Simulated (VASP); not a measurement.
# CuReO4 (C2/m) in VASP: single point with PBE

Aim: the single point of CuReO4 with PBE.

Everything below comes from runs of VASP 6.6.1. Logs are shortened: lines on timing, memory, paths and dates and some standing lists are left out, and cuts for length are marked.

## (1) The cell of the first run

The structure is monoclinic, space group C2/m (No. 12). The conventional cell has a = 9.268 Å, b = 5.648 Å, c = 4.572 Å, α = 90.00°, β = 91.99°, γ = 90.00°. O (site symmetry m) has 1 Cu at 1.77 Å and 2 Re at 2.01 Å within 2.3 Å. Within 2.5 Å of O (site symmetry 1) lie 2 Cu at 1.87 to 1.99 Å and 1 Re at 1.89 Å. O (site symmetry m) has 1 Cu at 1.91 Å and 2 Re at 2.10 Å within 2.5 Å. Cu (site symmetry m) has 6 O at 1.77 to 1.99 Å within 2.3 Å. Re (site symmetry 2) has 6 O at 1.89 to 2.10 Å and 1 Re at 2.56 Å within 2.6 Å.

## (2) Single point, PBE, collinear spin

Contents of INCAR:

```
SYSTEM = CuReO4
PREC = Accurate
ENCUT = 600
EDIFF = 1E-6
ISMEAR = -1
SIGMA = 0.1
LREAL = .FALSE.
LASPH = .TRUE.
NELM = 200
ALGO = Normal
ISIF = 2
LWAVE = .FALSE.
LCHARG = .TRUE.
ISPIN = 2
MAGMOM = 0 0 0 0 0 0 0 0 1 1 2 2
LORBIT = 11
LMAXMIX = 4
GGA = PE
LELF = .TRUE.
LVHAR = .TRUE.
NBANDS = 58
GGA_COMPAT = .FALSE.
```

Contents of KPOINTS:

```
regular mesh
0
G
  4 4 4
  0 0 0
```

Contents of POSCAR:

```
CuReO4
1.0
    4.6340134500      2.8240893300      0.0000000000
    4.6340134500     -2.8240893300      0.0000000000
    0.1587846700      0.0000000000     -4.5697402900
O Cu Re
8 2 2
Direct
    0.1249000000      0.1249000000      0.2180000000
    0.8751000000      0.8751000000      0.7820000000
    0.3786000000      0.9180000000      0.7067000000
    0.0820000000      0.6214000000      0.2933000000
    0.6214000000      0.0820000000      0.2933000000
    0.9180000000      0.3786000000      0.7067000000
    0.4104000000      0.4104000000      0.7550000000
    0.5896000000      0.5896000000      0.2450000000
    0.2530000000      0.2530000000      0.4950000000
    0.7470000000      0.7470000000      0.5050000000
    0.7737000000      0.2263000000      0.0000000000
    0.2263000000      0.7737000000      0.0000000000
```

Potentials or basis: VASP PAW PBE potentials, release 64 (O, Cu, Re).

Run with:

```bash
$ cat potpaw_PBE.64/O/POTCAR potpaw_PBE.64/Cu/POTCAR potpaw_PBE.64/Re/POTCAR > POTCAR
$ mpirun -np 1 vasp_std > vasp.out
```

OUTCAR:

```text
SYSTEM = CuReO4
   PREC = Accurate
   ENCUT = 600
   EDIFF = 1E-6
   ISMEAR = -1
   LREAL = .FALSE.
   LASPH = .TRUE.
   NELM = 200
   ISIF = 2
   ISPIN = 2
   LORBIT = 11
   GGA = PE

 ion  position               nearest neighbor table
   1  0.125  0.125  0.218-   9 1.77  11 2.01  12 2.01
   2  0.875  0.875  0.782-  10 1.77  11 2.01  12 2.01
   3  0.379  0.918  0.707-   9 1.87  12 1.89  10 1.99
   4  0.082  0.621  0.293-  10 1.87  12 1.89   9 1.99
   5  0.621  0.082  0.293-  10 1.87  11 1.89   9 1.99
   6  0.918  0.379  0.707-   9 1.87  11 1.89  10 1.99
   7  0.410  0.410  0.755-   9 1.91  11 2.10  12 2.10
   8  0.590  0.590  0.245-  10 1.91  11 2.10  12 2.10
   9  0.253  0.253  0.495-   1 1.77   3 1.87   6 1.87   7 1.91   4 1.99   5 1.99
  10  0.747  0.747  0.505-   2 1.77   4 1.87   5 1.87   8 1.91   6 1.99   3 1.99
  11  0.774  0.226  0.000-   5 1.89   6 1.89   1 2.01   2 2.01   7 2.10   8 2.10  12 2.56  12 3.09

  12  0.226  0.774  0.000-   3 1.89   4 1.89   1 2.01   2 2.01   7 2.10   8 2.10  11 2.56  11 3.09

  LATTYP: Found a base centered monoclinic cell.
 ALAT       =     9.2680269000
 B/A-ratio  =     0.6094262264
 C/A-ratio  =     0.4933626273
 COS(beta)  =    -0.0347260221

  Lattice vectors:

 A1 = (  -4.6340134500,  -2.8240893300,   0.0000000000)
 A2 = (  -4.6340134500,   2.8240893300,   0.0000000000)
 A3 = (   0.1587846700,   0.0000000000,  -4.5697402900)

Analysis of symmetry for initial positions (statically):
=====================================================================
 Subroutine PRICEL returns:
 Original cell was already a primitive cell.

 Routine SETGRP: Setting up the symmetry group for a
 base centered monoclinic supercell.

 Subroutine GETGRP returns: Found  4 space group operations
 (whereof  4 operations were pure point group operations)
 out of a pool of  4 trial point group operations.

The static configuration has the point symmetry C_2h.

Analysis of symmetry for dynamics (positions and initial velocities):
=====================================================================
 Subroutine PRICEL returns:
 Original cell was already a primitive cell.

 Routine SETGRP: Setting up the symmetry group for a
 base centered monoclinic supercell.

 Subroutine GETGRP returns: Found  4 space group operations
 (whereof  4 operations were pure point group operations)
 out of a pool of  4 trial point group operations.

[... 187 lines left out ...]
 fundamental gap:      0.0250953822
 Fermi energy:         4.9516603233

 spin component 1

 k-point     1 :       0.0000    0.0000    0.0000
  band No.  band energies     occupation
      1     -15.4652      1.00000
      2     -14.3913      1.00000
      3     -13.8719      1.00000
      4     -13.7838      1.00000
      5     -13.2783      1.00000
      6     -13.2269      1.00000
[... 1357 lines left out ...]
     53      14.1328      0.00000
     54      14.7915      0.00000
 Fermi energy:         4.9516603233

 spin component 2

 k-point     1 :       0.0000    0.0000    0.0000
  band No.  band energies     occupation
      1     -15.4654      1.00000
      2     -14.3914      1.00000
      3     -13.8722      1.00000
      4     -13.7842      1.00000
      5     -13.2786      1.00000
      6     -13.2272      1.00000
[... 1357 lines left out ...]
     53      14.1326      0.00000
     54      14.7914      0.00000
 [bands above 54 left out]

------------------------ aborting loop because EDIFF is reached ----------------------------------------

  FORCE on cell =-STRESS in cart. coord.  units (eV):
  Direction    XX          YY          ZZ          XY          YZ          ZX
  --------------------------------------------------------------------------------------
  -------------------------------------------------------------------------------------
  Total        5.2243624     11.0134616      5.7141403      0.0000000      0.0000000     -1.9667130
  in kB       69.9820478    147.5289294     76.5427830      0.0000000      0.0000000    -26.3447661
  external PRESSURE =      98.0179201 kB  Pullay stress =       0.0000000 kB

 VOLUME and BASIS-vectors are now :
 -----------------------------------------------------------------------------
  energy-cutoff  :      600.00
  volume of cell :      119.61
      direct lattice vectors                 reciprocal lattice vectors
     4.634013450  2.824089330  0.000000000     0.107897831  0.177048224  0.003749124
     4.634013450 -2.824089330  0.000000000     0.107897831 -0.177048224  0.003749124
     0.158784670  0.000000000 -4.569740290     0.000000000  0.000000000 -0.218830817

 POSITION                                       TOTAL-FORCE (eV/Angst)
 -----------------------------------------------------------------------------------
      1.19219      0.00000     -0.99620        -3.085670      0.000000      2.426858
      8.23462      0.00000     -3.57354         3.085670      0.000000     -2.426858
      6.12067     -1.52331     -3.22944        -1.650600      0.961677     -1.815194
      3.30614     -1.52331     -1.34030         1.650600      0.961677      1.815194
      3.30614      1.52331     -1.34030         1.650600     -0.961677      1.815194
      6.12067      1.52331     -3.22944        -1.650600     -0.961677     -1.815194
      3.92348      0.00000     -3.45015         1.409049      0.000000     -2.718955
      5.50333      0.00000     -1.11959        -1.409049      0.000000      2.718955
      2.42341      0.00000     -2.26202         2.381591      0.000000     -0.765232
      7.00340      0.00000     -2.30772        -2.381591      0.000000      0.765232
      4.63401      1.54591      0.00000        -0.000000     -1.534117      0.000000
      4.63401     -1.54591      0.00000        -0.000000      1.534117      0.000000
 -----------------------------------------------------------------------------------
    total drift:                                0.000000     -0.000000     -0.000000

  FREE ENERGIE OF THE ION-ELECTRON SYSTEM (eV)
  ---------------------------------------------------
  free  energy   TOTEN  =       -83.5289900610 eV

  energy  without entropy=      -83.3647618606  energy(sigma->0) =      -83.44687596

 total charge

# of ion       s       p       d       tot
------------------------------------------
    1        1.571   3.459   0.000   5.030
    2        1.571   3.459   0.000   5.030
    3        1.577   3.439   0.000   5.016
    4        1.577   3.439   0.000   5.016
    5        1.577   3.439   0.000   5.016
    6        1.577   3.439   0.000   5.016
    7        1.567   3.401   0.000   4.968
    8        1.567   3.401   0.000   4.968
    9        0.417   0.599   9.084  10.099
   10        0.417   0.599   9.084  10.099
   11        0.572   0.835   4.556   5.963
   12        0.572   0.835   4.556   5.963
--------------------------------------------------
tot         14.563  30.342  27.280  72.185

 magnetization (x)

# of ion       s       p       d       tot
------------------------------------------
    1       -0.000  -0.000   0.000  -0.000
    2       -0.000  -0.000   0.000  -0.000
    3       -0.000  -0.000   0.000  -0.000
    4       -0.000  -0.000   0.000  -0.000
    5       -0.000  -0.000   0.000  -0.000
    6       -0.000  -0.000   0.000  -0.000
    7       -0.000  -0.000   0.000  -0.000
    8       -0.000  -0.000   0.000  -0.000
    9        0.000   0.000  -0.001  -0.001
   10        0.000   0.000  -0.001  -0.001
   11       -0.000  -0.000   0.000   0.000
   12       -0.000  -0.000   0.000   0.000
--------------------------------------------------
tot         -0.000  -0.001  -0.002  -0.003
```

Wall time 29 min (1 thread of Intel Xeon 8259CL, shared host); peak memory 0.56 GiB.

What came out:

* Free energy: -83.5290 eV
* Pressure: 9.8 GPa
* Largest force: 3.926 eV/Å
* Band gap on the k mesh: zero (filled and empty bands overlap)
* Net moment: 0.00 μB per cell
* Valence electrons inside the program's atomic spheres: O 5.03, 5.02, 4.97 (each value once); Cu 10.10; Re 5.96

Forces on the atoms (eV/Å):
```
O   -3.086  0.000  2.427
O    3.086  0.000 -2.427
O   -1.651  0.962 -1.815
O    1.651  0.962  1.815
O    1.651 -0.962  1.815
O   -1.651 -0.962 -1.815
O    1.409  0.000 -2.719
O   -1.409  0.000  2.719
Cu   2.382  0.000 -0.765
Cu  -2.382  0.000  0.765
Re   0.000 -1.534  0.000
Re   0.000  1.534  0.000
```

Caveat: the stress differs along the axes, from 7 to 15 GPa; spin-orbit coupling is left out, which moves the levels of the heavy elements; semilocal functionals often make such compounds metallic where correlation or magnetic order opens a gap, which also shifts bond lengths; forces of over 1 eV/Å act on the atoms, so gaps and moduli don't describe the material at rest.

The gap in the log of VASP goes by the Fermi energy; the results here count the filled bands.